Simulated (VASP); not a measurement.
Calculation: r2SCAN meta-GGA, VASP's PBE PAW potentials (set 64) (plane waves; VASP).

A VASP calculation is set up with these files.

### POSCAR
```
ZnTe
1.0
  0.0000000000   3.0500000000   3.0500000000
  3.0500000000   0.0000000000   3.0500000000
  3.0500000000   3.0500000000   0.0000000000
Zn Te
1 1
Cartesian
  0.0000000000   0.0000000000   0.0000000000
  1.5250000000   1.5250000000   1.5250000000
```

**KPOINTS**
```
Automatic mesh
0
Gamma
7 7 7
0 0 0
```

### INCAR
```
# general
SYSTEM   =  ZnTe
PREC     =  Accurate
ENCUT    =  520   # plane-wave cut-off (eV)
LREAL    =  F
LASPH    =  T

# electronic loop
EDIFF    =  1E-6   # SCF stop (eV)
NELM     =  100
ALGO     =  Normal   # blocked Davidson
LMAXMIX  =  4
LMIXTAU  =  T

# smearing
ISMEAR   =  0   # Gaussian
SIGMA    =  0.05   # width (eV)

# functional
METAGGA  =  R2SCAN

# ions
IBRION   =  2
NSW      =  60
ISIF     =  3
EDIFFG   =  -0.01   # ionic stop

# output
LWAVE    =  F
LCHARG   =  F
```

POTCAR, in this order: Zn Te (PBE.64 set). Program: vasp_std.

Unless said otherwise, spin-orbit coupling is left out, though it shifts the bands of the heavy elements here.

**Question.** Predict the energy per atom (σ→0), volume per atom, band gap (on the k-mesh).

**Answer.** 
```
Item                               Result
------------------------  ---------------
energy per atom (σ→0)     -17.727 eV/atom
band gap (on the k-mesh)          1.79 eV
volume per atom             28.60 Å³/atom
```

File OSZICAR:
```
...
DAV:   2    -0.354549800558E+02    0.61535E-03   -0.20248E-03   605   0.116E+00    0.671E-02
DAV:   3    -0.354549327327E+02    0.47323E-04   -0.43315E-05   530   0.665E-02    0.340E-02
DAV:   4    -0.354549141985E+02    0.18534E-04   -0.77683E-05   535   0.820E-02    0.139E-02
DAV:   5    -0.354549222908E+02   -0.80923E-05   -0.47428E-06   545   0.212E-02    0.144E-02
DAV:   6    -0.354549207479E+02    0.15428E-05   -0.66375E-07   375   0.812E-03    0.195E-02
DAV:   7    -0.354549321102E+02   -0.11362E-04   -0.13833E-05   530   0.374E-02    0.427E-03
DAV:   8    -0.354549325267E+02   -0.41651E-06   -0.11862E-06   468   0.981E-03
   4 F= -.35454933E+02 E0= -.35454933E+02  d E =-.377775E-03
```

The compound is ZnTe in the zinc blende structure. This run relaxes it. Symmetry was kept, so distortions that lower it aren't found.
